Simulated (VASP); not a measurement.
Level of theory: PBE GGA, VASP's PBE PAW potentials (set 64) (plane waves; VASP).

VASP ran on this input.

**INCAR**
```
# general
SYSTEM   =  CaSe(100) slab
PREC     =  Normal
ENCUT    =  400
LREAL    =  .False.
LASPH    =  .True.

# electronic loop
EDIFF    =  1E-6
NELM     =  100
NELMIN   =  4
ALGO     =  Normal
LMAXMIX  =  4

# smearing
ISMEAR   =  0
SIGMA    =  0.05

# functional
GGA      =  PE

# output
LWAVE    =  .False.
LCHARG   =  .False.
LORBIT   =  11
LVHAR    =  .True.

# other
LDIPOL   =  .True.
IDIPOL   =  3
DIPOL    =  0.5 0.5 0.5
```

### POSCAR
```
CaSe(100) slab
1
    4.2175117898     0.0000000000     0.0000000000
    0.0000000000     4.2175117898     0.0000000000
    0.0000000000     0.0000000000    27.0415837178
Ca Se
4 4
Direct
  1.0000000000   0.5000000000   0.3379748266
  0.5000000000   1.0000000000   0.4433995543
  0.0000000000   0.5000000000   0.5566004457
  0.5000000000   1.0000000000   0.6620251734
  0.0000000000   0.5000000000   0.4457171585
  0.5000000000   1.0000000000   0.3321652571
  0.0000000000   0.5000000000   0.6678347429
  0.5000000000   1.0000000000   0.5542828415
```

### KPOINTS
```
K-points
0
gamma
5 5 1
```

POTCAR, in this order: Ca_sv Se (PBE.64 set). Program: vasp_std. Read from the step before: WAVECAR.

Question: Predict the energy per atom (σ→0), band gap (on the k-mesh).

Answer: 
| Item | Value |
|---|---|
| energy per atom (σ→0) | -447.8 kJ/mol of atoms |
| band gap (on the k-mesh) | 2.23 eV |

OSZICAR:
```
       N       E                     dE             d eps       ncg     rms          rms(c)
DAV:   1    -0.371296025563E+02   -0.37130E+02   -0.10739E-04   534   0.367E-02    0.781E-03
DAV:   2    -0.371295989222E+02    0.36342E-05   -0.16964E-05   608   0.207E-02    0.410E-03
DAV:   3    -0.371295979939E+02    0.92826E-06   -0.35516E-06   432   0.856E-03    0.225E-03
DAV:   4    -0.371295978499E+02    0.14399E-06   -0.65370E-07   336   0.377E-03
   1 F= -.37129598E+02 E0= -.37129598E+02  d E =-.262457E-18
```

The cell is a thin slab with vacuum, built from CaSe (rock salt): (100) face.
